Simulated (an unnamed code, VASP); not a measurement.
**One calculation of PtI2Cl6, two programs**

The input INCAR:

```
SYSTEM = PtI2Cl6
PREC = Accurate
ENCUT = 520
EDIFF = 1E-7
ISMEAR = -1
SIGMA = 0.1
LREAL = .False.
LASPH = .True.
NELM = 60
ALGO = Fast
ISIF = 2
LWAVE = .False.
LCHARG = .False.
GGA = PE
NBANDS = 43
```

KPOINTS

```
Automatic mesh
0
Gamma
  3 3 3
  0 0 0
```

Contents of POSCAR:

```
PtI2Cl6
1.0
    0.0000000000      5.0877250000      5.0877250000
    5.0877250000      0.0000000000      5.0877250000
    5.0877250000      5.0877250000      0.0000000000
Pt I Cl
1 2 6
Direct
    0.0000000000      0.0000000000      0.0000000000
    0.2500000000      0.2500000000      0.2500000000
    0.7500000000      0.7500000000      0.7500000000
    0.7700000000      0.2300000000      0.2300000000
    0.2300000000      0.7700000000      0.2300000000
    0.2300000000      0.7700000000      0.7700000000
    0.7700000000      0.2300000000      0.7700000000
    0.2300000000      0.2300000000      0.7700000000
    0.7700000000      0.7700000000      0.2300000000
```

Input for the unnamed code:

```yaml
crystal:
  lattice:
    - [0.0, 5.087725, 5.087725]
    - [5.087725, 0.0, 5.087725]
    - [5.087725, 5.087725, 0.0]
  atoms:
    - { symbol: Pt, position: [0.0, 0.0, 0.0] }
    - { symbol: I, position: [0.25, 0.25, 0.25] }
    - { symbol: I, position: [0.75, 0.75, 0.75] }
    - { symbol: Cl, position: [0.77, 0.23, 0.23] }
    - { symbol: Cl, position: [0.23, 0.77, 0.23] }
    - { symbol: Cl, position: [0.23, 0.77, 0.77] }
    - { symbol: Cl, position: [0.77, 0.23, 0.77] }
    - { symbol: Cl, position: [0.23, 0.23, 0.77] }
    - { symbol: Cl, position: [0.77, 0.77, 0.23] }
  symmetry: { tolerance: 0.0003 }
kpoints:
  mp_grid: { grid: [3, 3, 3], shift: [0, 0, 0] }
magnetization:
  spin_polarized: false
scf:
  occupations: { method: fermi_dirac }
hamiltonian:
  pseudopotentials: { kind: paw }
  xc: pbe
basis:
  ecutwfc: 420
output:
  forces: true
  stress: true
  eigenvalues: true
  write_density: true
  write_potential: true
  elf: true
  volumetric_format: npy
```

The cell was built by a generator and needn't be a form met in nature.

Alike in both runs: task single point; functional PBE; k mesh 3 × 3 × 3; no spin polarisation.

|  | VASP | unnamed code |
| --- | --- | --- |
| version | VASP 6.6.1 | unnamed code |
| potentials or method | VASP PAW PBE potentials, release 64 (Pt, I, Cl) | PAW plane waves |
| plane-wave cutoff (eV) | 520 | 420 |
| occupations | fermi-dirac, width 0.1 eV | fermi-dirac |
| valence electrons in the cell | 66 | 94 |

VASP gave:

- gap on the k mesh at the Fermi level (eV): none
- pressure (GPa): -1.1
- rms of the force components (eV/Å): 0.092

Task: What did the unnamed code give for the same quantities?

Result: gap on the k mesh at the Fermi level (eV): none; pressure (GPa): -1.0; rms of the force components (eV/Å): 0.074.

Atom by atom the forces differ by 0.018 eV/Å (rms over components). A gap of «none» marks a metal or a gap that the smearing closes. The two sets of potentials don't hold the same shells in valence.

Spin-orbit coupling is left out, which matters for the levels of I, Pt.

Cost of the runs:

- unnamed code: 1.7 s of wall time on 1 thread of an AMD EPYC 9R45 (Zen 5), started by `dft run input.yaml --threads 1 --pin off --max-ram 2560MiB --backend cpu --events-out ev --progress --plain --runs-dir out`.

Each run was timed once on a host shared with other jobs, which can slow it. A time includes anything else that the run computed. The unnamed code was a development build.
